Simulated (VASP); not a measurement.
All values below come from PBE GGA with D3 dispersion (Becke-Johnson damping), VASP's PBE PAW potentials (set 64) (plane waves; VASP 6.6.1).

VASP input:

**KPOINTS**
```
Automatic mesh
0
Gamma
5 5 1
0 0 0
```

**POSCAR**
```
MoTe2 on Ti
1
    6.0968190000     0.0000000000     0.0000000000
   -3.0484090000     5.2800000000     0.0000000000
    0.0000000000     0.0000000000    28.5216800000
Ti Te Mo
16 6 3
Direct
  0.3333330000   0.1666670000   0.2864632643
  0.3333330000   0.1666670000   0.4336820411
  0.1816007731   0.3510401235   0.3571108853
  0.2043852820   0.3625735687   0.5064358494
  0.3276607730   0.6716253230   0.2848746316
  0.3419699939   0.7045370958   0.4354226740
  0.1489598765   0.8305596496   0.3571108853
  0.1374264313   0.8418107133   0.5064358494
  0.8439635500   0.1723392270   0.2848746316
  0.8625661018   0.1580300061   0.4354226740
  0.6694403504   0.3183992269   0.3571108853
  0.6581892867   0.2956147180   0.5064358494
  0.8283746770   0.6560364500   0.2848746316
  0.7954629042   0.6374338982   0.4354226740
  0.6666670000   0.8333330000   0.3554958256
  0.6666670000   0.8333330000   0.5094258122
  0.6660314880   0.5030151479   0.7198304686
  0.6665581867   0.5069593664   0.5916578269
  0.9969848521   0.1630163401   0.7198304686
  0.9930406336   0.1595988203   0.5916578269
  0.3369836599   0.8339685120   0.7198304686
  0.3404011797   0.8334418133   0.5916578269
  0.6675302978   0.1735140095   0.6568053499
  0.0059837117   0.8324697022   0.6568053499
  0.3264859905   0.4940162883   0.6568053499
```

**INCAR**
```
! general
SYSTEM  = MoTe2 on Ti
PREC    = Normal
ENCUT   = 350
LREAL   = Auto
LASPH   = .True.
SYMPREC = 1E-4

! electronic loop
EDIFF   = 1E-6
NELM    = 100
NELMIN  = 4
ALGO    = Normal
LMAXMIX = 4

! smearing
ISMEAR  = 1
SIGMA   = 0.1

! functional
GGA     = PE
IVDW    = 12

! output
LWAVE   = .False.
LCHARG  = .False.
LORBIT  = 11
LVHAR   = .True.

! other
LDIPOL  = .True.
IDIPOL  = 3
DIPOL   = 0.5 0.5 0.5
```

POTCAR, in this order: Ti Te Mo (PBE.64 set). Program: vasp_std. Read from the step before: WAVECAR.

Output

File OUTCAR:
```
 ion  position               nearest neighbor table
   1  0.333  0.167  0.286-   3 2.69   7 2.69  11 2.69   5 3.00   9 3.00  13 3.00   5 3.10   9 3.10
                            13 3.10
   2  0.333  0.167  0.434-   4 2.70   8 2.70  12 2.70   3 2.82   7 2.82  11 2.82   6 2.84  10 2.84
                            14 2.84
   3  0.182  0.351  0.357-   5 2.67   1 2.69   9 2.73  10 2.81   2 2.82   6 2.91  15 2.95   7 3.03
                            11 3.03   7 3.08  11 3.08  15 3.15
   4  0.204  0.363  0.506-   2 2.70  10 2.72   6 2.72  20 2.74  16 2.85   8 2.99  12 2.99   8 3.15
                            12 3.15
   5  0.328  0.672  0.285-   3 2.67  15 2.70   7 2.73  13 3.00   9 3.00   1 3.00   1 3.10  13 3.10
                             9 3.10
   6  0.342  0.705  0.435-   8 2.72   4 2.72  16 2.73   7 2.81   2 2.84  15 2.86   3 2.91  14 2.99
                            10 2.99  14 3.15  10 3.15
   7  0.149  0.831  0.357-  13 2.67   1 2.69   5 2.73   6 2.81   2 2.82  14 2.91  15 2.95   3 3.03
                            11 3.03   3 3.08  11 3.08  15 3.15
   8  0.137  0.842  0.506-   2 2.70   6 2.72  14 2.72  22 2.74  16 2.85   4 2.99  12 2.99   4 3.15
                            12 3.15
   9  0.844  0.172  0.285-  11 2.67  15 2.70   3 2.73  13 3.00   5 3.00   1 3.00   1 3.10  13 3.10
                             5 3.10
  10  0.863  0.158  0.435-   4 2.72  12 2.72  16 2.73   3 2.81   2 2.84  15 2.86  11 2.91  14 2.99
                             6 2.99  14 3.15   6 3.15
  11  0.669  0.318  0.357-   9 2.67   1 2.69  13 2.73  14 2.81   2 2.82  10 2.91  15 2.95   3 3.03
                             7 3.03   3 3.08   7 3.08  15 3.15
  12  0.658  0.296  0.506-   2 2.70  14 2.72  10 2.72  18 2.74  16 2.85   4 2.99   8 2.99   4 3.15
                             8 3.15
  13  0.828  0.656  0.285-   7 2.67  15 2.70  11 2.73   9 3.00   5 3.00   1 3.00   1 3.10   9 3.10
                             5 3.10
  14  0.795  0.637  0.435-  12 2.72   8 2.72  16 2.73  11 2.81   2 2.84  15 2.86   7 2.91  10 2.99
                             6 2.99  10 3.15   6 3.15
  15  0.667  0.833  0.355-  13 2.70   9 2.70   5 2.70  14 2.86  10 2.86   6 2.86  11 2.95   7 2.95
                             3 2.95  11 3.15   7 3.15   3 3.15
  16  0.667  0.833  0.509-  14 2.73  10 2.73   6 2.73  12 2.85   8 2.85   4 2.85  18 3.08  20 3.08
                            22 3.08
  17  0.666  0.503  0.720-  23 2.70  24 2.72  25 2.72  21 3.48  19 3.48  21 3.53  19 3.53  19 3.54
                            21 3.54  18 3.66
  18  0.667  0.507  0.592-  12 2.74  24 2.75  25 2.76  23 2.76  16 3.08  22 3.45  20 3.45  22 3.56
                            20 3.56  20 3.56  22 3.56  17 3.66
  19  0.997  0.163  0.720-  25 2.70  23 2.72  24 2.72  17 3.48  21 3.48  21 3.53  17 3.53  17 3.54
                            21 3.54  20 3.66
  20  0.993  0.160  0.592-   4 2.74  23 2.75  24 2.76  25 2.76  16 3.08  18 3.45  22 3.45  22 3.56
...
```

File OSZICAR:
```
       N       E                     dE             d eps       ncg     rms          rms(c)
DAV:   1    -0.172204122000E+03   -0.17220E+03   -0.54042E-02  1296   0.510E-01    0.570E-01
DAV:   2    -0.175512434383E+03   -0.33083E+01   -0.15150E+01  1328   0.902E+00    0.127E+01
DAV:   3    -0.172147613623E+03    0.33648E+01   -0.15931E+01  1304   0.844E+00    0.753E-01
DAV:   4    -0.172197100204E+03   -0.49487E-01   -0.60717E-01  1128   0.181E+00    0.524E-01
DAV:   5    -0.172197862204E+03   -0.76200E-03   -0.90267E-02  1080   0.784E-01    0.403E-01
DAV:   6    -0.172195793436E+03    0.20688E-02   -0.30415E-02  1056   0.492E-01    0.186E-01
DAV:   7    -0.172195453097E+03    0.34034E-03   -0.47817E-03  1096   0.184E-01    0.996E-02
DAV:   8    -0.172195308164E+03    0.14493E-03   -0.81370E-04  1168   0.803E-02    0.657E-02
DAV:   9    -0.172195287072E+03    0.21092E-04   -0.93449E-05  1080   0.292E-02    0.515E-02
DAV:  10    -0.172195256439E+03    0.30633E-04   -0.13812E-04  1080   0.306E-02    0.341E-02
DAV:  11    -0.172195257130E+03   -0.69040E-06   -0.14681E-04  1032   0.355E-02    0.268E-02
DAV:  12    -0.172195249315E+03    0.78150E-05   -0.77810E-05   992   0.253E-02    0.174E-02
DAV:  13    -0.172195246960E+03    0.23544E-05   -0.33822E-05  1008   0.165E-02    0.107E-02
DAV:  14    -0.172195246860E+03    0.10017E-06   -0.11156E-05   968   0.984E-03    0.793E-03
DAV:  15    -0.172195246417E+03    0.44321E-06   -0.63357E-06   808   0.781E-03
   1 F= -.18491712E+03 E0= -.18491763E+03  d E =0.152965E-02
```

### OUTCAR
```
------------------------ aborting loop because EDIFF is reached ----------------------------------------
 Edisp (eV)  -12.72188
  FORCE on cell =-STRESS in cart. coord.  units (eV):
  Direction    XX          YY          ZZ          XY          YZ          ZX
  --------------------------------------------------------------------------------------
  Total     -20.27454   -20.27454    -0.60955    -0.00000     0.00000     0.00000
  in kB     -35.37930   -35.37930    -1.06367    -0.00000     0.00000     0.00000
  external pressure =      -23.94 kB  Pullay stress =        0.00 kB
  volume of cell :      918.15
      direct lattice vectors                 reciprocal lattice vectors
     6.096819000  0.000000000  0.000000000     0.164019959  0.094696954  0.000000000
    -3.048409000  5.280000000  0.000000000     0.000000000  0.189393939  0.000000000
     0.000000000  0.000000000 28.521680000     0.000000000  0.000000000  0.035061048
 POSITION                                       TOTAL-FORCE (eV/Angst)
 -----------------------------------------------------------------------------------
      1.52420      0.88000      8.17041         0.000000     -0.000000     -0.039222
      1.52420      0.88000     12.36934         0.000000      0.000000      0.003965
      0.03707      1.85349     10.18540         0.027154      0.000191      0.006829
      0.14083      1.91439     14.44440        -0.063356     -0.007490      0.019723
     -0.04970      3.54618      8.12510        -0.021817      0.027518     -0.006417
     -0.06279      3.71996     12.41899        -0.015662     -0.028989     -0.001821
     -1.62370      4.38535     10.18540        -0.013743      0.023421      0.006829
     -1.72832      4.44476     14.44440         0.038165     -0.051123      0.019723
      4.62013      0.90995      8.12510         0.034740      0.005135     -0.006417
      4.77717      0.83440     12.41899        -0.017274      0.028058     -0.001821
      3.11085      1.68115     10.18540        -0.013412     -0.023612      0.006829
      3.11171      1.56085     14.44440         0.025191      0.058613      0.019723
      3.05058      3.46387      8.12510        -0.012923     -0.032653     -0.006417
      2.90663      3.36565     12.41899         0.032936      0.000930     -0.001821
      1.52421      4.40000     10.13934         0.000000      0.000000      0.001921
      1.52421      4.40000     14.52968         0.000000      0.000000      0.011175
      2.52728      2.65592     20.53077         0.005853     -0.010448     -0.004029
      2.51847      2.67675     16.87508        -0.009574      0.026708      0.010642
      5.58150      0.86073     20.53077         0.006122      0.010293     -0.004029
      5.56787      0.84268     16.87508        -0.018343     -0.021645      0.010642
     -0.48775      4.40335     20.53077        -0.011975      0.000155     -0.004029
     -0.46531      4.40057     16.87508         0.027916     -0.005063      0.010642
      3.54087      0.91615     18.73319         0.005333     -0.001713     -0.017540
     -2.50123      4.39544     18.73319        -0.004150     -0.003762     -0.017540
      0.48456      2.60841     18.73319        -0.001183      0.005475     -0.017540
 -----------------------------------------------------------------------------------
    total drift:                                0.000024      0.000002      0.071705
  FREE ENERGIE OF THE ION-ELECTRON SYSTEM (eV)
  ---------------------------------------------------
  free  energy   TOTEN  =      -184.9171245858 eV

  energy  without entropy=     -184.9186542369  energy(sigma->0) =     -184.91763447

 total charge

# of ion       s       p       d       tot
------------------------------------------
    1        0.544   0.422   2.348   3.313
    2        0.568   0.619   2.425   3.611
    3        0.554   0.605   2.401   3.560
    4        0.512   0.513   2.424   3.449
    5        0.543   0.420   2.343   3.306
    6        0.543   0.598   2.383   3.524
    7        0.554   0.605   2.401   3.560
    8        0.512   0.513   2.424   3.449
    9        0.543   0.420   2.343   3.306
   10        0.543   0.598   2.383   3.524
   11        0.554   0.605   2.401   3.560
   12        0.512   0.513   2.424   3.449
   13        0.543   0.420   2.343   3.306
   14        0.543   0.598   2.383   3.524
   15        0.550   0.605   2.395   3.551
   16        0.514   0.479   2.468   3.461
   17        1.384   1.975   0.063   3.422
   18        1.358   1.999   0.093   3.451
   19        1.384   1.975   0.063   3.422
   20        1.358   1.999   0.093   3.451
   21        1.384   1.975   0.063   3.422
   22        1.358   1.999   0.093   3.451
   23        0.346   0.414   4.398   5.158
   24        0.346   0.414   4.398   5.158
   25        0.346   0.414   4.398   5.158
--------------------------------------------------
tot         17.898  21.698  51.949  91.545
```
(Selected blocks of OUTCAR.)

### OUTCAR
```
 val. band max:        1.0067229068   @ k =   0.4000   0.2000   0.0000

 cond. band min:       1.0374623660   @ k =   0.4000   0.0000   0.0000


 Fermi energy:         1.0150592224

 k-point     1 :       0.0000    0.0000    0.0000
  band No.  band energies     occupation
      1     -12.8989      2.00000
      2     -11.8752      2.00000
      3     -10.6621      2.00000
      4     -10.6621      2.00000
      5     -10.0479      2.00000
      6     -10.0479      2.00000
      7      -5.6507      2.00000
      8      -4.9104      2.00000
      9      -4.6786      2.00000
     10      -4.6786      2.00000
     11      -4.5769      2.00000
     12      -4.4613      2.00000
     13      -4.0091      2.00000
     14      -3.7869      2.00000
     15      -3.6857      2.00000
     16      -3.6857      2.00000
     17      -3.4739      2.00000
     18      -3.2458      2.00000
     19      -3.2458      2.00000
     20      -2.6127      2.00000
     21      -2.0439      2.00000
     22      -2.0439      2.00000
     23      -1.7296      2.00000
     24      -1.5042      2.00000
     25      -1.5042      2.00000
     26      -1.3943      2.00000
     27      -1.3943      2.00000
     28      -1.3641      2.00000
     29      -1.2386      2.00000
     30      -1.1556      2.00000
     31      -1.1556      2.00000
     32      -1.1221      2.00000
     33      -1.0621      2.00000
     34      -1.0621      2.00000
     35      -1.0251      2.00000
     36      -0.8964      2.00000
     37      -0.8402      2.00000
     38      -0.8402      2.00000
     39      -0.6863      2.00000
     40      -0.6863      2.00000
     41      -0.4296      2.00000
     42      -0.3359      2.00000
     43      -0.1894      2.00000
     44      -0.1894      2.00000
     45      -0.0843      2.00000
     46      -0.0425      2.00000
     47       0.0918      2.00000
     48       0.0918      2.00000
     49       0.1829      2.00000
     50       0.3746      2.00000
     51       0.3746      2.00000
...
```

This is a single-point run, converged electronically, on a geometry that is not fully relaxed: forces of up to 0.07 eV/Å remain. The cell is a metal, so the printed band maximum and minimum are only mesh levels on either side of the Fermi energy, not a gap. Spin-orbit coupling is left out, though it shifts the bands of the heavy elements here.

The cell is a stack of a 2H-MoTe2 layer and an hcp Ti slab on one in-plane lattice, which stretches the titanium; the large in-plane stress comes with that strain.
